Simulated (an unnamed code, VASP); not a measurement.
# NiTe2 (1T NiTe2 monolayer) in two plane-wave programs, part 2 of 2

One calculation is typed for both programs; each brings its own data sets. How far apart do they land? Of the first pair: The structure shown is the start of the unnamed-code relaxation below; VASP solves that cell, so the two are compared at the walk's first step.

VASP 6.6.1 and the unnamed code.

So far: Set-up; the unnamed code: relaxation, PBE; VASP: single point, PBE, start cell, pair 1.

### 3. VASP: single point, PBE, start cell, pair 1 (continued)

Level of this step: PBE, no spin polarisation; plane waves and PAW (Ni, Te) (VASP).

Numbers of over 12 decimals in the logs are rounded to 6 here.

OUTCAR, selected parts (step 3):

```text
ion  position               nearest neighbor table
   1  0.000  0.000  0.500-   2 2.58   3 2.58   3 2.58   2 2.58   2 2.58   3 2.58
   2  0.333  0.667  0.584-   1 2.58   1 2.58   1 2.58   3 3.48   3 3.48   3 3.48
   3  0.667  0.333  0.416-   1 2.58   1 2.58   1 2.58   2 3.48   2 3.48   2 3.48

  LATTYP: Found a hexagonal cell.
 ALAT       =     3.8010310000
 C/A-ratio  =     4.2146459737

 Subroutine GETGRP returns: Found 12 space group operations
 (whereof 12 operations were pure point group operations)

The static configuration has the point symmetry D_3d.

 Found      8 irreducible k-points:

   k-points           NKPTS =      8   k-points in BZ     NKDIM =      8   number of bands    NBANDS=     17

   dimension x,y,z NGX =    28 NGY =   28 NGZ =  120
   dimension x,y,z NGXF=    56 NGYF=   56 NGZF=  240

   ENCUT  =  520.0 eV  38.22 Ry    6.18 a.u.   7.07  7.07 29.79*2*pi/ulx,y,z

   NELECT =      22.0000    total number of electrons

 k-points in reciprocal lattice and weights: Automatic mesh
   0.00000000  0.00000000  0.00000000       0.020
   0.14285714  0.00000000  0.00000000       0.122
   0.28571429  0.00000000  0.00000000       0.122
   0.42857143  0.00000000  0.00000000       0.122
   0.14285714  0.14285714  0.00000000       0.122
   0.28571429  0.14285714  0.00000000       0.245
   0.42857143  0.14285714  0.00000000       0.122
   0.28571429  0.28571429  0.00000000       0.122

 average (electrostatic) potential at core
       1 -92.1526       2 -95.0415       3 -95.0415

 E-fermi :  -0.1563

 k-point     1 :       0.0000    0.0000    0.0000
  band No.  band energies     occupation
    ...
      5      -3.7864      2.00000
      6      -2.5708      2.00000
      7      -2.5708      2.00000
      8      -1.9393      2.00000
      9      -0.9071      2.00000
     10       0.1879      0.00204
     11       0.1879      0.00204
     12       1.3334      0.00000
     13       1.3334      0.00000
     14       3.5207      0.00000
    ...

 k-point     2 :       0.1429    0.0000    0.0000
  band No.  band energies     occupation
    ...
      7      -2.6489      2.00000
      8      -2.0983      2.00000
      9      -1.0047      2.00000
     10      -0.5791      1.99957
     11      -0.3324      1.94262
     12       0.3627      0.00006
     13       1.3166      0.00000
     14       3.8383      0.00000
     15       4.2787      0.00000
     16       4.7608      0.00000
    ...

 k-point     3 :       0.2857    0.0000    0.0000
  band No.  band energies     occupation
    ...
      7      -2.7588      2.00000
      8      -2.3634      2.00000
      9      -1.8579      2.00000
     10      -1.2580      2.00000
     11      -1.1510      2.00000
     12       0.1780      0.00249
     13       1.2005      0.00000
     14       3.5829      0.00000
     15       4.4986      0.00000
     16       4.7667      0.00000
    ...

  Total       -0.0457857     -0.0457858     -0.0807233      0.0000000      0.0000000     -0.0000000
  in kB       -0.3659695     -0.3659696     -0.6452283      0.0000001      0.0000000     -0.0000000
  external PRESSURE =      -0.4590558 kB  Pullay stress =       0.0000000 kB

  energy-cutoff  :      520.00
  volume of cell :      200.45
      direct lattice vectors                 reciprocal lattice vectors
     3.801031000  0.000000000  0.000000000     0.263086515  0.151893083  0.000000000
    -1.900516000  3.291790000  0.000000000     0.000000000  0.303786086  0.000000000
     0.000000000  0.000000000 16.020000000     0.000000000  0.000000000  0.062421973

 POSITION                                       TOTAL-FORCE (eV/Angst)
 -----------------------------------------------------------------------------------
      0.00000      0.00000      8.01000         0.000000     -0.000000      0.000000
      0.00000      2.19453      9.36123         0.000000     -0.000000     -0.028495
      1.90052      1.09726      6.65877        -0.000000      0.000000      0.028495
 -----------------------------------------------------------------------------------
    total drift:                               -0.000244     -0.000000      0.000000

  FREE ENERGIE OF THE ION-ELECTRON SYSTEM (eV)
  ---------------------------------------------------
  free  energy   TOTEN  =       -12.2157825572 eV

  energy  without entropy=      -12.2052145294  energy(sigma->0) =      -12.21049854

 total charge
# of ion       s       p       d       tot
------------------------------------------
    1        0.442   0.526   8.355   9.323
    2        1.393   1.893   0.049   3.334
    3        1.393   1.893   0.049   3.334
--------------------------------------------------
tot          3.228   4.311   8.452  15.991

[... 3 further parts left out ...]
```

### 4. Side by side

Known differences besides the potentials themselves: the data sets hold 50 valence electrons in the unnamed code (on its PAW soft_1 files) and 22 in VASP; the cutoff is 420 eV in the unnamed code and 520 eV in VASP. Total energies have different zeros and are not compared.

The largest component of a force difference here is 3 meV/Å. Where the cell holds vacuum, a pressure given here is an average over it and none of the material.

### 5. The unnamed code: relaxation, PBE

This run makes the geometry at which the two programs are then compared.

The structure compared here is the end of the unnamed-code relaxation.

This is the run of step 2 again, met here at its other cell.

### 6. VASP: single point, PBE, cell relaxed in part, pair 2

The same cell, functional, mesh and smearing now go to VASP, with its own data sets.

Input file INCAR:

```
SYSTEM = NiTe2
PREC = Accurate
ENCUT = 600
EDIFF = 1E-06
NELM = 120
ISMEAR = -1
SIGMA = 0.05
LREAL = .FALSE.
ALGO = Normal
GGA = PE
NBANDS = 17
LASPH = .TRUE.
LORBIT = 11
LWAVE = .FALSE.
LCHARG = .FALSE.
ISIF = 2
GGA_COMPAT = .FALSE.
```

Input file POSCAR:

```
NiTe2
1.0
    3.8025900795      0.0000000000      0.0000000000
   -1.9012950397      3.2931396090      0.0000000000
    0.0000000000      0.0000000000     16.0200000000
Ni Te
1 2
Direct
    0.0000000000      0.0000000000      0.5000000000
    0.3333333333      0.6666666667      0.5841197774
    0.6666666667      0.3333333333      0.4158802226
```

Input file KPOINTS:

```
Automatic mesh
0
Gamma
7 7 1
0 0 0
```

PAW data sets: Ni and Te (PBE family, release 64).

On the command line:

```console
$ mpirun -np 1 vasp_std
```

The log of the run:

```text
[... set-up lines as in an earlier step ...]
 entering main loop
       N       E                     dE             d eps       ncg     rms          rms(c)
DAV:   1     0.132460295001E+03    0.13246E+03   -0.82873E+03   272   0.110E+03
DAV:   2    -0.191894454966E+01   -0.13438E+03   -0.12974E+03   342   0.214E+02
DAV:   3    -0.131271012317E+02   -0.11208E+02   -0.10888E+02   333   0.683E+01
DAV:   4    -0.134744897209E+02   -0.34739E+00   -0.34723E+00   431   0.123E+01
[...]
DAV:  21    -0.122156111092E+02   -0.48891E-05   -0.22360E-07   229   0.706E-03    0.132E-03
DAV:  22    -0.122156127370E+02   -0.16278E-05   -0.78482E-08   254   0.329E-03    0.753E-04
DAV:  23    -0.122156128739E+02   -0.13692E-06   -0.26262E-08   263   0.263E-03
   1 F= -.12215613E+02 E0= -.12210520E+02  d E =-.101857E-01
```

OUTCAR, selected parts (step 6):

```text
  Total       -0.0271560     -0.0271560     -0.0220466     -0.0000000      0.0000000     -0.0000000
  in kB       -0.2168821     -0.2168821     -0.1760757     -0.0000000      0.0000000     -0.0000000
  external PRESSURE =      -0.2032800 kB  Pullay stress =       0.0000000 kB

 POSITION                                       TOTAL-FORCE (eV/Angst)
 -----------------------------------------------------------------------------------
      0.00000      0.00000      8.01000        -0.000000      0.000000      0.000000
     -0.00000      2.19543      9.35760        -0.000000     -0.000000     -0.004280
      1.90130      1.09771      6.66240         0.000000      0.000000      0.004280
 -----------------------------------------------------------------------------------
    total drift:                                0.000000     -0.000000      0.000000

  FREE ENERGIE OF THE ION-ELECTRON SYSTEM (eV)
  ---------------------------------------------------
  free  energy   TOTEN  =       -12.2156128739 eV

  energy  without entropy=      -12.2054271543  energy(sigma->0) =      -12.21052001

[... 1 part as in an earlier step ...]

[... 2 further parts left out ...]
[key lines of the parts left out:]
E-fermi :  -0.1544
```

### 7. Differences

What differs besides the data sets and the points named for the pairs above, as far as they apply: the data sets hold 50 valence electrons in the unnamed code (on its PAW soft_1 files) and 22 in VASP; the cutoff is 420 eV in the unnamed code and 600 eV in VASP; the unnamed code's pressure holds a Pulay correction, VASP's none. Total energies have different zeros and are not compared.

The two programs side by side:

```csv
quantity,unnamed code,VASP,difference
pressure (GPa),0.00,-0.02,+0.02
```

The largest component of a force difference here is 4 meV/Å. Where the cell holds vacuum, a pressure given here is an average over it and none of the material.

### 8. Summary of results

```yaml
r_m_s_force_difference_single_point_pbe_start_cell_pair_1: 1.3 meV/Å
difference_in_pressure_single_point_pbe_cell_relaxed_in_part_pair_2: 0.021 GPa
```

**Reading.** The r.m.s. force difference is 1.3 meV/Å (single point, PBE, start cell, pair 1), within the 12 meV/Å picked in this series as the mark of a large difference. The data sets hold unlike numbers of valence electrons (50 in the unnamed code and 22 in VASP), so part of the differences may come from the potentials. Such differences can come from data sets, numerical settings and the points named under the comparisons, not from the functional's error against experiment.

[Lines on the potential files, build, host, timing and source positions are cut from VASP's logs without a mark.]

[Logs are printed without paths, hosts, clocks, repeated set-up lines and the standing remarks that a program may print on its own settings, such as how far it seeks lower states.]

[Hosts, paths, dates, database ids (printed as entryN), source tags and the programs' standing remarks are cut or masked in the printed files.]

[VASP runs that did not converge can be left out without a line of their own.]
